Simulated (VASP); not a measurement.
Consider the following.

```xyz
3
Lattice="0.0000 2.1645 2.1645 2.1645 0.0000 2.1645 2.1645 2.1645 0.0000" Properties=species:S:1:pos:R:3 pbc="T T T"
Be     1.0823     1.0823     1.0823
Be     3.2468     3.2468     3.2468
C      0.0000     0.0750     0.0000
```

All values below come from PBE GGA, VASP's PBE PAW potentials (set 64) (plane waves; VASP). Run with 600 eV cut-off, 8×8×8 Γ-centred mesh, Gaussian smearing of 0.050 eV, potentials Be C.

### Question
Estimate the energy per atom (σ→0), largest force.

### Answer

| Property | Value |
|---|---|
| energy per atom (σ→0) | -5.809 eV/atom |
| largest force | 0.804 eV/Å |

The absolute energy has meaning only against runs of the same code, potentials and settings.

The compound is Be2C in the antifluorite structure. This cell was strained or had an atom moved on purpose.
